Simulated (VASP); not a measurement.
All values below come from PBE GGA, VASP's PBE PAW potentials (set 64) (plane waves; VASP 6.6.1).

VASP input:

POSCAR:
```
InSb
1
    0.0000000000     3.2831575175     3.2831575175
    3.2831575175     0.0000000000     3.2831575175
    3.2831575175     3.2831575175     0.0000000000
In Sb
1 1
Direct
  0.0000000000   1.0000000000   0.0000000000
  0.2500000000   0.2500000000   0.2500000000
```

### INCAR
```
! general
SYSTEM =InSb
PREC   =Accurate
ENCUT  =520
LREAL  =.FALSE.
LASPH  =.TRUE.

! electronic loop
EDIFF  =1E-6   ! SCF stop (eV)
NELM   =100
ALGO   =Normal   ! blocked Davidson
LMAXMIX=4

! smearing
ISMEAR =0   ! Gaussian
SIGMA  =0.05

! functional
GGA    =PE   ! PBE

! output
LWAVE  =.TRUE.
LCHARG =.FALSE.
```

File KPOINTS:
```
Automatic mesh
0
Gamma
6 6 6
0 0 0
```

POTCAR, in this order: In_d Sb (PBE.64 set). Program: vasp_std.

The run wrote:

**OSZICAR**
```
       N       E                     dE             d eps       ncg     rms          rms(c)
DAV:   1     0.111317018499E+03    0.11132E+03   -0.82139E+03   416   0.137E+03
DAV:   2     0.728145222907E+00   -0.11059E+03   -0.10743E+03   436   0.313E+02
DAV:   3    -0.680706928658E+01   -0.75352E+01   -0.74893E+01   541   0.886E+01
DAV:   4    -0.701742030901E+01   -0.21035E+00   -0.21028E+00   506   0.172E+01
DAV:   5    -0.702820711688E+01   -0.10787E-01   -0.10787E-01   614   0.325E+00    0.393E+00
DAV:   6    -0.693320846892E+01    0.94999E-01   -0.18127E-01   569   0.713E+00    0.228E+00
DAV:   7    -0.692120744552E+01    0.12001E-01   -0.74016E-02   545   0.285E+00    0.630E-01
DAV:   8    -0.692236672457E+01   -0.11593E-02   -0.78904E-03   529   0.120E+00    0.248E-01
DAV:   9    -0.692302507331E+01   -0.65835E-03   -0.94918E-04   474   0.305E-01    0.795E-02
DAV:  10    -0.692310928093E+01   -0.84208E-04   -0.70126E-05   519   0.635E-02    0.318E-02
DAV:  11    -0.692315290483E+01   -0.43624E-04   -0.78501E-05   436   0.663E-02    0.191E-02
DAV:  12    -0.692315363986E+01   -0.73503E-06   -0.10158E-06   367   0.816E-03
   1 F= -.69231536E+01 E0= -.69229751E+01  d E =-.357089E-03
```

**OUTCAR**
```
------------------------ aborting loop because EDIFF is reached ----------------------------------------
  FORCE on cell =-STRESS in cart. coord.  units (eV):
  Direction    XX          YY          ZZ          XY          YZ          ZX
  --------------------------------------------------------------------------------------
  Total        0.5665532      0.5665532      0.5665532     -0.0000000     -0.0000000     -0.0000000
  in kB       12.8246689     12.8246689     12.8246689     -0.0000000     -0.0000000     -0.0000000
  external PRESSURE =      12.8246689 kB  Pullay stress =       0.0000000 kB
  volume of cell :       70.78
      direct lattice vectors                 reciprocal lattice vectors
     0.000000000  3.283157517  3.283157517    -0.152292419  0.152292419  0.152292419
     3.283157517  0.000000000  3.283157517     0.152292419 -0.152292419  0.152292419
     3.283157517  3.283157517  0.000000000     0.152292419  0.152292419 -0.152292419
  FREE ENERGIE OF THE ION-ELECTRON SYSTEM (eV)
  ---------------------------------------------------
  free  energy   TOTEN  =        -6.9231536399 eV

  energy  without entropy=       -6.9227965512  energy(sigma->0) =       -6.92297510
```
(Selected blocks of OUTCAR.)

The compound is InSb in the zinc blende structure. The cell was held fixed and is not at its PBE minimum: the positive pressure shows that it is compressed.
